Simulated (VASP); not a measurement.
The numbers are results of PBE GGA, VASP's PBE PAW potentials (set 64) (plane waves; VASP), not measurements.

A VASP calculation is set up with these files.

### INCAR
```
SYSTEM = HfO2
PREC = Accurate
ENCUT = 620
EDIFF = 1E-6
NELM = 100
ALGO = Normal
LREAL = .FALSE.
LASPH = .TRUE.
ISMEAR = 0
SIGMA = 0.05
GGA = PE
LMAXMIX = 6
LWAVE = .FALSE.
LCHARG = .FALSE.
IBRION = 2
ISIF = 3
NSW = 40
EDIFFG = -0.02
PSTRESS = 300
```

**POSCAR**
```
HfO2
1
    0.0000000000     2.4554529076     2.4554529076
    2.4554529076     0.0000000000     2.4554529076
    2.4554529076     2.4554529076     0.0000000000
Hf O
1 2
Direct
  0.0000000000   0.0000000000   0.0000000000
  0.2500000000   0.2500000000   0.2500000000
  0.7500000000   0.7500000000   0.7500000000
```

### KPOINTS
```
Automatic mesh
0
Gamma
8 8 8
0 0 0
```

POTCAR, in this order: Hf_pv O (PBE.64 set). Program: vasp_std.

Unless said otherwise, spin-orbit coupling is left out, though it shifts the bands of the heavy elements here.

**Question.** What does the run give for the energy per atom (σ→0), pressure, band gap (on the k-mesh)?

**Answer.** 
- energy per atom (σ→0) = -9.997 eV/atom
- band gap (on the k-mesh) = 4.06 eV
- pressure = 29.78 GPa

### OSZICAR
```
...
DAV:   7    -0.300113984177E+02    0.65161E-01   -0.66953E-01  1094   0.784E+00    0.308E+01
DAV:   8    -0.299974375019E+02    0.13961E-01   -0.11984E-01  1108   0.393E+00    0.515E+00
DAV:   9    -0.299910329937E+02    0.64045E-02   -0.28236E-02  1066   0.148E+00    0.161E+00
DAV:  10    -0.299910522659E+02   -0.19272E-04   -0.35949E-03  1045   0.497E-01    0.267E-01
DAV:  11    -0.299910345709E+02    0.17695E-04   -0.24532E-04   989   0.141E-01    0.196E-01
DAV:  12    -0.299910404070E+02   -0.58361E-05   -0.39179E-05  1102   0.490E-02    0.445E-02
DAV:  13    -0.299910412794E+02   -0.87246E-06   -0.18314E-06  1028   0.116E-02
   1 F= -.24446885E+02 E0= -.24446885E+02  d E =-.244469E+02
```

The compound is HfO2 in the fluorite structure, the high-temperature cubic form, which is unstable at 0 K; the monoclinic form is the stable one at ambient pressure. It was relaxed first under an external pressure of 30 GPa. With PSTRESS set, F and E0 in the last line of OSZICAR are enthalpies, which include the pressure–volume term; the energy per atom above leaves it out.
